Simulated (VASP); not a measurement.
Calculation: PBE GGA, VASP's PBE PAW potentials (set 64) (plane waves; VASP).

Input for VASP

**KPOINTS**
```
Automatic mesh
0
Gamma
1 1 1
0 0 0
```

**INCAR**
```
SYSTEM = Pb18I36
PREC = Normal; ENCUT = 400; LREAL = Auto
LASPH = .TRUE.; SYMPREC = 1E-4
EDIFF = 1E-5; NELM = 100; NELMIN = 4
ALGO = Fast; LMAXMIX = 4
ISMEAR = 0; SIGMA = 0.05
GGA = PE
IBRION = 2; NSW = 20; ISIF = 2
EDIFFG = -0.03
LWAVE = .TRUE.; LCHARG = .FALSE.
```

POSCAR:
```
Pb18I36
1
   14.0180154264     0.0000000000     0.0000000000
   -7.0090077132    12.1399582443     0.0000000000
    0.0000000000     0.0000000000    15.4797220084
Pb I
18 36
Direct
  0.2222220000   0.1111110000   0.5001000000
  0.1111110000   0.2222220000   0.0001000000
  0.2222220000   0.4444440000   0.5001000000
  0.1111110000   0.5555560000   0.0001000000
  0.2222220000   0.7777780000   0.5001000000
  0.1111110000   0.8888890000   0.0001000000
  0.5555560000   0.1111110000   0.5001000000
  0.4444440000   0.2222220000   0.0001000000
  0.5555560000   0.4444440000   0.5001000000
  0.4444440000   0.5555560000   0.0001000000
  0.5555560000   0.7777780000   0.5001000000
  0.4444440000   0.8888890000   0.0001000000
  0.8888890000   0.1111110000   0.5001000000
  0.7777780000   0.2222220000   0.0001000000
  0.8888890000   0.4444440000   0.5001000000
  0.7777780000   0.5555560000   0.0001000000
  0.8888890000   0.7777780000   0.5001000000
  0.7777780000   0.8888890000   0.0001000000
  0.2222220000   0.1111110000   0.8713500000
  0.1111110000   0.2222220000   0.3713500000
  0.0000000000   0.0000000000   0.1285500000
  0.0000000000   0.0000000000   0.6285500000
  0.2222220000   0.4444440000   0.8713500000
  0.1111110000   0.5555560000   0.3713500000
  0.0000000000   0.3333330000   0.1285500000
  0.0000000000   0.3333330000   0.6285500000
  0.2222220000   0.7777780000   0.8713500000
  0.1111110000   0.8888890000   0.3713500000
  0.0000000000   0.6666670000   0.1285500000
  0.0000000000   0.6666670000   0.6285500000
  0.5555560000   0.1111110000   0.8713500000
  0.4444440000   0.2222220000   0.3713500000
  0.3333330000   0.0000000000   0.1285500000
  0.3333330000   0.0000000000   0.6285500000
  0.5555560000   0.4444440000   0.8713500000
  0.4444440000   0.5555560000   0.3713500000
  0.3333330000   0.3333330000   0.1285500000
  0.3333330000   0.3333330000   0.6285500000
  0.5555560000   0.7777780000   0.8713500000
  0.4444440000   0.8888890000   0.3713500000
  0.3333330000   0.6666670000   0.1285500000
  0.3333330000   0.6666670000   0.6285500000
  0.8888890000   0.1111110000   0.8713500000
  0.7777780000   0.2222220000   0.3713500000
  0.6666670000   0.0000000000   0.1285500000
  0.6666670000   0.0000000000   0.6285500000
  0.8888890000   0.4444440000   0.8713500000
  0.7777780000   0.5555560000   0.3713500000
  0.6666670000   0.3333330000   0.1285500000
  0.6666670000   0.3333330000   0.6285500000
  0.8888890000   0.7777780000   0.8713500000
  0.7777780000   0.8888890000   0.3713500000
  0.6666670000   0.6666670000   0.1285500000
  0.6666670000   0.6666670000   0.6285500000
```

POTCAR, in this order: Pb I (PBE.64 set). Program: vasp_gam.

What VASP printed:

OSZICAR:
```
       N       E                     dE             d eps       ncg     rms          rms(c)
DAV:   1     0.249079592247E+04    0.24908E+04   -0.10852E+05   388   0.112E+03
DAV:   2     0.184124466112E+03   -0.23067E+04   -0.22332E+04   528   0.196E+02
DAV:   3    -0.145164761810E+03   -0.32929E+03   -0.32707E+03   440   0.828E+01
DAV:   4    -0.159057694186E+03   -0.13893E+02   -0.13841E+02   464   0.194E+01
DAV:   5    -0.159709569553E+03   -0.65188E+00   -0.65123E+00   568   0.442E+00    0.262E+01
RMM:   6    -0.154280736451E+03    0.54288E+01   -0.10026E+01   397   0.331E+00    0.175E+01
RMM:   7    -0.154763884254E+03   -0.48315E+00   -0.14967E+01   410   0.362E+00    0.696E+00
RMM:   8    -0.154132885118E+03    0.63100E+00   -0.25752E+00   392   0.198E+00    0.239E+00
RMM:   9    -0.154181217554E+03   -0.48332E-01   -0.31880E-01   424   0.701E-01    0.124E+00
RMM:  10    -0.154179574627E+03    0.16429E-02   -0.52834E-02   425   0.269E-01    0.565E-01
RMM:  11    -0.154177625561E+03    0.19491E-02   -0.26300E-02   407   0.161E-01    0.132E-01
RMM:  12    -0.154177797137E+03   -0.17158E-03   -0.23309E-03   424   0.758E-02    0.456E-02
RMM:  13    -0.154177875495E+03   -0.78358E-04   -0.65094E-04   468   0.356E-02    0.586E-02
RMM:  14    -0.154177882151E+03   -0.66558E-05   -0.97439E-05   369   0.142E-02
   1 F= -.15417788E+03 E0= -.15417788E+03  d E =-.154178E+03
       N       E                     dE             d eps       ncg     rms          rms(c)
DAV:   1    -0.154456647590E+03   -0.27877E+00   -0.14213E+01   480   0.567E+00    0.218E+00
RMM:   2    -0.154515324898E+03   -0.58677E-01   -0.66143E-01   390   0.140E+00    0.590E-01
RMM:   3    -0.154519599426E+03   -0.42745E-02   -0.65906E-02   399   0.548E-01    0.488E-01
RMM:   4    -0.154519273523E+03    0.32590E-03   -0.15649E-02   389   0.252E-01    0.177E-01
RMM:   5    -0.154519614096E+03   -0.34057E-03   -0.34919E-03   443   0.112E-01    0.150E-01
RMM:   6    -0.154519644878E+03   -0.30783E-04   -0.52687E-04   427   0.461E-02    0.132E-01
RMM:   7    -0.154519669477E+03   -0.24599E-04   -0.11906E-04   379   0.208E-02    0.349E-02
RMM:   8    -0.154519686415E+03   -0.16937E-04   -0.43301E-05   284   0.121E-02    0.262E-02
RMM:   9    -0.154519681592E+03    0.48224E-05   -0.14317E-05   221   0.599E-03
   2 F= -.15451968E+03 E0= -.15451968E+03  d E =-.341799E+00
       N       E                     dE             d eps       ncg     rms          rms(c)
DAV:   1    -0.154665104894E+03   -0.14542E+00   -0.12787E+02   412   0.170E+01    0.716E+00
RMM:   2    -0.155188714392E+03   -0.52361E+00   -0.59577E+00   388   0.422E+00    0.189E+00
RMM:   3    -0.155229875259E+03   -0.41161E-01   -0.58099E-01   396   0.167E+00    0.158E+00
RMM:   4    -0.155226717760E+03    0.31575E-02   -0.12800E-01   390   0.766E-01    0.625E-01
RMM:   5    -0.155229220840E+03   -0.25031E-02   -0.28147E-02   423   0.343E-01    0.433E-01
RMM:   6    -0.155229565535E+03   -0.34469E-03   -0.47897E-03   457   0.151E-01    0.436E-01
RMM:   7    -0.155229607534E+03   -0.41999E-04   -0.81564E-04   428   0.521E-02    0.378E-01
RMM:   8    -0.155229986025E+03   -0.37849E-03   -0.12211E-03   388   0.591E-02    0.301E-01
RMM:   9    -0.155229787677E+03    0.19835E-03   -0.17347E-04   372   0.252E-02    0.136E-01
RMM:  10    -0.155229755900E+03    0.31777E-04   -0.41769E-05   308   0.120E-02    0.101E-01
RMM:  11    -0.155229768877E+03   -0.12977E-04   -0.10803E-05   226   0.557E-03    0.105E-01
RMM:  12    -0.155229731383E+03    0.37494E-04   -0.14938E-04   422   0.150E-02    0.251E-02
RMM:  13    -0.155229719497E+03    0.11886E-04   -0.21153E-05   227   0.625E-03    0.127E-02
RMM:  14    -0.155229719643E+03   -0.14558E-06   -0.27293E-06   223   0.283E-03
   3 F= -.15522972E+03 E0= -.15522972E+03  d E =-.105184E+01
       N       E                     dE             d eps       ncg     rms          rms(c)
DAV:   1    -0.152630439193E+03    0.25993E+01   -0.50676E+02   420   0.339E+01    0.171E+01
RMM:   2    -0.154878688313E+03   -0.22482E+01   -0.25718E+01   388   0.866E+00    0.437E+00
RMM:   3    -0.155078385930E+03   -0.19970E+00   -0.24762E+00   390   0.344E+00    0.384E+00
RMM:   4    -0.155072510856E+03    0.58751E-02   -0.50044E-01   393   0.160E+00    0.193E+00
RMM:   5    -0.155075762204E+03   -0.32513E-02   -0.12300E-01   397   0.759E-01    0.609E-01
RMM:   6    -0.155078630283E+03   -0.28681E-02   -0.28210E-02   445   0.353E-01    0.415E-01
RMM:   7    -0.155079540999E+03   -0.91072E-03   -0.64645E-03   424   0.148E-01    0.310E-01
RMM:   8    -0.155079225199E+03    0.31580E-03   -0.39326E-03   388   0.975E-02    0.850E-02
RMM:   9    -0.155079246376E+03   -0.21177E-04   -0.48742E-04   427   0.419E-02    0.337E-02
RMM:  10    -0.155079257059E+03   -0.10683E-04   -0.10212E-04   344   0.149E-02    0.371E-02
RMM:  11    -0.155079254265E+03    0.27944E-05   -0.13315E-05   225   0.579E-03
   4 F= -.15507925E+03 E0= -.15507925E+03  d E =-.901372E+00
       N       E                     dE             d eps       ncg     rms          rms(c)
DAV:   1    -0.154644428815E+03    0.43483E+00   -0.17145E+02   436   0.197E+01    0.728E+00
RMM:   2    -0.155375977369E+03   -0.73155E+00   -0.82702E+00   388   0.500E+00    0.220E+00
RMM:   3    -0.155435873729E+03   -0.59896E-01   -0.83445E-01   396   0.197E+00    0.161E+00
RMM:   4    -0.155434253746E+03    0.16200E-02   -0.17061E-01   389   0.911E-01    0.828E-01
RMM:   5    -0.155436970542E+03   -0.27168E-02   -0.43383E-02   417   0.428E-01    0.452E-01
RMM:   6    -0.155437816794E+03   -0.84625E-03   -0.95989E-03   450   0.200E-01    0.381E-01
RMM:   7    -0.155437881190E+03   -0.64396E-04   -0.15648E-03   443   0.760E-02    0.140E-01
RMM:   8    -0.155437800779E+03    0.80412E-04   -0.14325E-03   388   0.488E-02    0.476E-02
RMM:   9    -0.155437781559E+03    0.19220E-04   -0.16062E-04   365   0.219E-02    0.410E-02
RMM:  10    -0.155437760947E+03    0.20612E-04   -0.97639E-05   336   0.139E-02    0.107E-02
RMM:  11    -0.155437762331E+03   -0.13842E-05   -0.14756E-05   224   0.637E-03
   5 F= -.15543776E+03 E0= -.15543776E+03  d E =-.125988E+01
```

OUTCAR:
```
------------------------ aborting loop because EDIFF is reached ----------------------------------------
  FORCE on cell =-STRESS in cart. coord.  units (eV):
  Direction    XX          YY          ZZ          XY          YZ          ZX
  --------------------------------------------------------------------------------------
  Total       -0.0752698     -0.0752698      0.7480129      0.0000000      0.0000000      0.0000000
  in kB       -0.0457788     -0.0457788      0.4549386      0.0000000      0.0000000      0.0000000
  external PRESSURE =       0.1211270 kB  Pullay stress =       0.0000000 kB
  volume of cell :     2634.31
      direct lattice vectors                 reciprocal lattice vectors
    14.018015426  0.000000000  0.000000000     0.071336774  0.041186303  0.000000000
    -7.009007713 12.139958244  0.000000000     0.000000000  0.082372606  0.000000000
     0.000000000  0.000000000 15.479722008     0.000000000  0.000000000  0.064600643
  FREE ENERGIE OF THE ION-ELECTRON SYSTEM (eV)
  ---------------------------------------------------
  free  energy   TOTEN  =      -155.4377623311 eV

  energy  without entropy=     -155.4377623311  energy(sigma->0) =     -155.43776233

 reached required accuracy - stopping structural energy minimisation
```
(Selected blocks of OUTCAR.)

CONTCAR:
```
Pb18I36
   1.00000000000000
    14.0180154263999999    0.0000000000000000    0.0000000000000000
    -7.0090077131999999   12.1399582443000007    0.0000000000000000
     0.0000000000000000    0.0000000000000000   15.4797220083999996
  Pb              I
    18    36
Direct
     0.2222220000000021    0.1111110000000011    0.4999235310623198
     0.1111110000000011    0.2222220000000021    0.9999235310623199
     0.2222220000000021    0.4444439999999972    0.4999235310623198
     0.1111110000000011    0.5555560000000028    0.9999235310623199
     0.2222220000000021    0.7777779999999979    0.4999235310623198
     0.1111110000000011    0.8888889999999989    0.9999235310623199
     0.5555560000000028    0.1111110000000011    0.4999235310623198
     0.4444439999999972    0.2222220000000021    0.9999235310623199
     0.5555560000000028    0.4444439999999972    0.4999235310623198
     0.4444439999999972    0.5555560000000028    0.9999235310623199
     0.5555560000000028    0.7777779999999979    0.4999235310623198
     0.4444439999999972    0.8888889999999989    0.9999235310623199
     0.8888889999999989    0.1111110000000011    0.4999235310623198
     0.7777779999999979    0.2222220000000021    0.9999235310623199
     0.8888889999999989    0.4444439999999972    0.4999235310623198
     0.7777779999999979    0.5555560000000028    0.9999235310623199
     0.8888889999999989    0.7777779999999979    0.4999235310623198
     0.7777779999999979    0.8888889999999989    0.9999235310623199
     0.2222220000000021    0.1111110000000011    0.8807693293082505
     0.1111110000000011    0.2222220000000021    0.3807693293082505
     0.0000000000000000    0.0000000000000000    0.1193071396294296
     0.0000000000000000    0.0000000000000000    0.6193071396294296
     0.2222220000000021    0.4444439999999972    0.8807693293082505
     0.1111110000000011    0.5555560000000028    0.3807693293082505
     0.0000000000000000    0.3333330000000032    0.1193071396294296
     0.0000000000000000    0.3333330000000032    0.6193071396294296
     0.2222220000000021    0.7777779999999979    0.8807693293082505
     0.1111110000000011    0.8888889999999989    0.3807693293082505
     0.0000000000000000    0.6666669999999968    0.1193071396294296
     0.0000000000000000    0.6666669999999968    0.6193071396294295
     0.5555560000000028    0.1111110000000011    0.8807693293082505
     0.4444439999999972    0.2222220000000021    0.3807693293082505
     0.3333330000000032    0.0000000000000000    0.1193071396294296
     0.3333330000000032    0.0000000000000000    0.6193071396294297
     0.5555560000000028    0.4444439999999972    0.8807693293082505
     0.4444439999999972    0.5555560000000028    0.3807693293082505
     0.3333330000000032    0.3333330000000032    0.1193071396294296
     0.3333330000000032    0.3333330000000032    0.6193071396294295
     0.5555560000000028    0.7777779999999979    0.8807693293082505
     0.4444439999999972    0.8888889999999989    0.3807693293082505
     0.3333330000000032    0.6666669999999968    0.1193071396294296
     0.3333330000000032    0.6666669999999968    0.6193071396294295
     0.8888889999999989    0.1111110000000011    0.8807693293082505
     0.7777779999999979    0.2222220000000021    0.3807693293082505
     0.6666669999999968    0.0000000000000000    0.1193071396294296
     0.6666669999999968    0.0000000000000000    0.6193071396294295
     0.8888889999999989    0.4444439999999972    0.8807693293082505
     0.7777779999999979    0.5555560000000028    0.3807693293082505
     0.6666669999999968    0.3333330000000032    0.1193071396294296
     0.6666669999999968    0.3333330000000032    0.6193071396294297
     0.8888889999999989    0.7777779999999979    0.8807693293082505
     0.7777779999999979    0.8888889999999989    0.3807693293082505
     0.6666669999999968    0.6666669999999968    0.1193071396294296
     0.6666669999999968    0.6666669999999968    0.6193071396294295
```

The supercell is sampled at Γ alone, which is coarse: total energies, pressure and levels can be off, energies of defects by several tenths of an eV.

The cell is a supercell, built from a database entry that may be metastable or hypothetical.
